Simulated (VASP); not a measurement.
OSZICAR of a VASP run on CsCl (CsCl type):

### OSZICAR
```
       N       E                     dE             d eps       ncg     rms          rms(c)
DAV:   1     0.943053278454E+02    0.94305E+02   -0.69309E+03   480   0.113E+03
DAV:   2    -0.698638052970E+00   -0.95004E+02   -0.88131E+02   760   0.183E+02
DAV:   3    -0.712886517961E+01   -0.64302E+01   -0.63990E+01   596   0.551E+01
DAV:   4    -0.719532752474E+01   -0.66462E-01   -0.66422E-01   576   0.675E+00
DAV:   5    -0.719627109605E+01   -0.94357E-03   -0.94343E-03   604   0.812E-01    0.215E+00
DAV:   6    -0.688615237985E+01    0.31012E+00   -0.52984E-01   552   0.429E+00    0.155E+00
DAV:   7    -0.684624445389E+01    0.39908E-01   -0.16806E-01   636   0.237E+00    0.882E-01
DAV:   8    -0.684488694513E+01    0.13575E-02   -0.12719E-02   576   0.838E-01    0.123E-01
DAV:   9    -0.684503945289E+01   -0.15251E-03   -0.23993E-03   632   0.328E-01    0.102E-01
DAV:  10    -0.684511106594E+01   -0.71613E-04   -0.18191E-04   588   0.113E-01    0.213E-02
DAV:  11    -0.684512332690E+01   -0.12261E-04   -0.36169E-05   600   0.411E-02    0.576E-03
DAV:  12    -0.684512280496E+01    0.52195E-06   -0.80018E-06   588   0.180E-02
   1 F= -.47364599E+01 E0= -.47364599E+01  d E =-.473646E+01
       N       E                     dE             d eps       ncg     rms          rms(c)
DAV:   1    -0.916054053049E+01   -0.23154E+01   -0.48432E+01   480   0.511E+01    0.923E+00
DAV:   2    -0.715410724259E+01    0.20064E+01   -0.32095E+00   496   0.114E+01    0.299E+00
DAV:   3    -0.675338107136E+01    0.40073E+00   -0.10995E+00   484   0.670E+00    0.191E+00
DAV:   4    -0.673086860147E+01    0.22512E-01   -0.74268E-02   524   0.192E+00    0.487E-01
DAV:   5    -0.673034461246E+01    0.52399E-03   -0.68712E-03   536   0.598E-01    0.224E-01
DAV:   6    -0.673036879283E+01   -0.24180E-04   -0.51542E-04   536   0.163E-01    0.527E-02
DAV:   7    -0.673036808961E+01    0.70322E-06   -0.37076E-05   576   0.460E-02    0.201E-02
DAV:   8    -0.673036406787E+01    0.40217E-05   -0.53403E-06   544   0.186E-02    0.502E-03
DAV:   9    -0.673036375582E+01    0.31205E-06   -0.13382E-07   304   0.347E-03
   2 F= -.49288072E+01 E0= -.49288072E+01  d E =-.192347E+00
       N       E                     dE             d eps       ncg     rms          rms(c)
DAV:   1    -0.672453478372E+01    0.58293E-02   -0.31978E-01   480   0.398E+00    0.684E-01
DAV:   2    -0.671100201502E+01    0.13533E-01   -0.21943E-02   496   0.953E-01    0.240E-01
DAV:   3    -0.670825005670E+01    0.27520E-02   -0.76272E-03   484   0.558E-01    0.132E-01
DAV:   4    -0.670813900935E+01    0.11105E-03   -0.43566E-04   520   0.149E-01    0.366E-02
DAV:   5    -0.670814002682E+01   -0.10175E-05   -0.38279E-05   540   0.448E-02    0.176E-02
DAV:   6    -0.670814153343E+01   -0.15066E-05   -0.23343E-06   408   0.114E-02    0.508E-03
DAV:   7    -0.670814201589E+01   -0.48246E-06   -0.30188E-07   264   0.466E-03
   3 F= -.49302287E+01 E0= -.49302287E+01  d E =-.193769E+00
```

**Question.** Which electronic solver shows in the log?

**Answer.** It is blocked Davidson (ALGO = Normal, or the opening steps of other solvers). The INCAR had ALGO = Normal.

**Question.** Can the final energy be trusted as converged?

**Answer.** Self-consistency was reached. It stopped with EDIFF = 1E-6, NELM = 100, NSW = 40 and EDIFFG = -0.02 after 3 ionic steps (PBEsol GGA, plane waves, VASP's PBE PAW potentials (set 64)). Energy and stress use the plane-wave basis of the starting cell.

The compound is CsCl in the CsCl type structure. This run relaxes it under an external pressure of 5 GPa. Symmetry was kept, so distortions that lower it aren't found.
